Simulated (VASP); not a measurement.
All values below come from PBEsol GGA, VASP's PBE PAW potentials (set 64) (plane waves; VASP).

Input for VASP

**KPOINTS**
```
Automatic mesh
0
Gamma
6 6 4
0 0 0
```

**POSCAR**
```
MgSe
1
    4.2174349283     0.0000000000     0.0000000000
   -2.1087174641     3.6524055261     0.0000000000
    0.0000000000     0.0000000000     6.7965927673
Mg Se
2 2
Direct
  0.6666670000   0.3333330000   0.4982070978
  0.3333330000   0.6666670000   0.9982070978
  0.6666670000   0.3333330000   0.8767929022
  0.3333330000   0.6666670000   0.3767929022
```

**INCAR**
```
# general
SYSTEM    =  MgSe
PREC      =  Accurate
ENCUT     =  400   # plane-wave cut-off (eV)
LREAL     =  .FALSE.   # projection in real space or not
LASPH     =  .TRUE.

# electronic loop
EDIFF     =  1E-8   # SCF stop (eV)
NELM      =  100
ALGO      =  Normal   # blocked Davidson
LMAXMIX   =  4

# smearing
ISMEAR    =  0   # Gaussian
SIGMA     =  0.01

# functional
GGA       =  PS

# ions
IBRION    =  8   # DFPT with symmetry
NSW       =  1   # most ionic steps

# output
LWAVE     =  .FALSE.
LCHARG    =  .FALSE.

# other
LEPSILON  =  .TRUE.
```

POTCAR, in this order: Mg Se (PBE.64 set). Program: vasp_std.

The run wrote:

### OUTCAR
```


 HEAD OF MICROSCOPIC STATIC DIELECTRIC TENSOR (INDEPENDENT PARTICLE, excluding Hartree and local field effects)
 ------------------------------------------------------
           5.254861     0.000000     0.000000
           0.000000     5.254860     0.000000
           0.000000     0.000000     5.305348
 ------------------------------------------------------

 MACROSCOPIC STATIC DIELECTRIC TENSOR (including local field effects in DFT)
 ------------------------------------------------------
           4.767729     0.000000     0.000000
           0.000000     4.767728    -0.000000
           0.000000     0.000000     4.837266
 ------------------------------------------------------

 PIEZOELECTRIC TENSOR (including local field effects)  for field in x, y, z        (e  Angst)
          XX          YY          ZZ          XY          YZ          ZX
  --------------------------------------------------------------------------------
  x     0.00000    -0.00000    -0.00000     0.00000     0.00000     1.45998
  y    -0.00000     0.00000     0.00000     0.00000     1.45998     0.00000
  z     1.42268     1.42268    -2.65491     0.00000     0.00000     0.00000

 PIEZOELECTRIC TENSOR (including local field effects)  for field in x, y, z        (C/m^2)
          XX          YY          ZZ          XY          YZ          ZX
  --------------------------------------------------------------------------------
  x     0.00000    -0.00000    -0.00000     0.00000     0.00000     0.22343
  y    -0.00000     0.00000     0.00000     0.00000     0.22343     0.00000
  z     0.21772     0.21772    -0.40629     0.00000     0.00000     0.00000

 BORN EFFECTIVE CHARGES (including local field effects) (in |e|, cummulative output)
 ---------------------------------------------------------------------------------
 ion    1
    1     1.88594     0.00000     0.00000
    2     0.00000     1.88594     0.00000
    3     0.00000     0.00000     1.96181
 ion    2
    1     1.88594     0.00000     0.00000
    2     0.00000     1.88594    -0.00000
    3     0.00000     0.00000     1.96181
 ion    3
    1    -1.88594    -0.00000     0.00000
    2    -0.00000    -1.88594     0.00000
    3    -0.00000    -0.00000    -1.96181
 ion    4
    1    -1.88594    -0.00000     0.00000
    2    -0.00000    -1.88594    -0.00000
    3     0.00000     0.00000    -1.96181
```
(Selected blocks of OUTCAR.)

The dielectric response may not be converged in the k-mesh; for small gaps it tends to come out too large.

The structure comes from a computed database's MgSe entry (P6_3mc); how it stands against other phases isn't given here. It was relaxed first.
